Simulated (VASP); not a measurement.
Given:

```xyz
4
Lattice="1.8917 -3.2766 0.0000 1.8917 3.2766 0.0000 0.0000 0.0000 6.2000" Properties=species:S:1:pos:R:3 pbc="T T T"
Zn     1.8917    -1.0922     3.1011
Zn     1.8917     1.0922     0.0011
S      1.8917    -1.0922     5.4239
S      1.8917     1.0922     2.3239
```

Computed with PBEsol GGA, VASP's PBE PAW potentials (set 64) (plane waves; VASP). Run with 480 eV cut-off, 6×6×4 Γ-centred mesh, Gaussian smearing of 0.050 eV, potentials Zn S.

Each row applies one change to this cell, with the atoms held at their fractional coordinates (not relaxed after the strain). The cell was relaxed at other settings and so keeps the small stress of the first row; at a fixed cut-off the stress holds a Pulay part, so it need not integrate to ΔE exactly. Stress is in GPa, positive when the cell is compressed; gaps are those on the k-mesh, and 0.00 means metallic.

| change | ΔE (meV/atom) | σxx | σyy | σzz | largest shear component, with its sign (GPa) | gap (eV) |
|---|---|---|---|---|---|---|
| none | 0.0 | 0.19 | 0.19 | 0.27 | 0.00 | 2.17 |
| isotropic strain of -3.0 % | (withheld) | (withheld) | (withheld) | (withheld) | (withheld) | (withheld) |
| isotropic strain of -1.5 % | 11.7 | 4.14 | 4.14 | 4.29 | 0.00 | 2.38 |
| shear strain γ_xz = +1.5 % | 0.5 | 0.20 | 0.20 | 0.28 | -0.57 | 2.16 |
| shear strain γ_xz = -3.0 % | 2.1 | 0.24 | 0.21 | 0.30 | 1.15 | 2.14 |
| biaxial strain of +1.5 % in the xz plane | (withheld) | (withheld) | (withheld) | (withheld) | (withheld) | (withheld) |
| shear strain γ_yz = -1.0 % | 0.2 | 0.19 | 0.19 | 0.27 | 0.38 | 2.16 |

Q: What belongs in the gaps?

A: 
- biaxial strain of +1.5 % in the xz plane, ΔE (meV/atom): 4.1
- biaxial strain of +1.5 % in the xz plane, σxx: -2.46
- biaxial strain of +1.5 % in the xz plane, σyy: -0.86
- biaxial strain of +1.5 % in the xz plane, σzz: -2.64
- biaxial strain of +1.5 % in the xz plane, largest shear component, with its sign (GPa): 0.00
- biaxial strain of +1.5 % in the xz plane, gap (eV): 1.99
- isotropic strain of -3.0 %, ΔE (meV/atom): 45.9
- isotropic strain of -3.0 %, σxx: 9.02
- isotropic strain of -3.0 %, σyy: 9.02
- isotropic strain of -3.0 %, σzz: 9.30
- isotropic strain of -3.0 %, largest shear component, with its sign (GPa): 0.00
- isotropic strain of -3.0 %, gap (eV): 2.59

Failed runs are left out, and for metals the shear rows, which the mesh's noise covers.

The compound is ZnS in the wurtzite structure, the high-temperature form.
